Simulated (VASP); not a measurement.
An input for Quantum ESPRESSO's pw.x (written as the equivalent of a VASP run, and not itself run):

```
&CONTROL
  calculation = 'scf'
  pseudo_dir = './pseudo'
  outdir = './out'
  tprnfor = .true.
  tstress = .true.
/
&SYSTEM
  ibrav = 0
  nat = 2
  ntyp = 1
  ecutwfc = 102
  occupations = 'smearing'
  smearing = 'methfessel-paxton'
  degauss = 0.00735
  input_dft = 'pbe'
/
&ELECTRONS
  conv_thr = 7.3e-09
  electron_maxstep = 100
/
ATOMIC_SPECIES
  Cd 112.414 Cd.upf
CELL_PARAMETERS angstrom
     1.4965651   -2.4884420    0.0000000
     1.4965651    2.4884420    0.0000000
     0.0000000    0.0000000    5.8510064
ATOMIC_POSITIONS crystal
  Cd   0.3333330  0.6666670  0.2500000
  Cd   0.6666670  0.3333330  0.7500000
K_POINTS automatic
  14 14 6 0 0 0
```

Question: Write the VASP files for the same calculation (PBE).

Answer: This is not unique; one that fits is 
### KPOINTS
```
Regular mesh
0
G
14 14 6
```

File POSCAR:
```
Cd
1
    1.4965650857    -2.4884419829     0.0000000000
    1.4965650857     2.4884419829     0.0000000000
    0.0000000000     0.0000000000     5.8510063721
Cd
2
Direct
  0.3333330000   0.6666670000   0.2500000000
  0.6666670000   0.3333330000   0.7500000000
```

**INCAR**
```
ALGO=Normal
EDIFF=1E-7
ENCUT=480
GGA=PE
ISIF=2
ISMEAR=1
LASPH=.TRUE.
LCHARG=.FALSE.
LMAXMIX=4
LREAL=.FALSE.
LWAVE=.FALSE.
NELM=100
PREC=Accurate
SIGMA=0.1
SYSTEM=Cd
```

POTCAR, in this order: Cd (PBE.64 set). Program: vasp_std.

The two are equivalent in intent, not identical: the potentials are each code's own (VASP's PAW set, PseudoDojo norm-conserving files in pw.x), so ENCUT and ecutwfc are chosen apart and not converted; conv_thr bounds pw.x's estimated SCF error, while EDIFF bounds the energy change between steps.

The compound is Cd in the hcp structure. This cell was strained or had an atom moved on purpose.
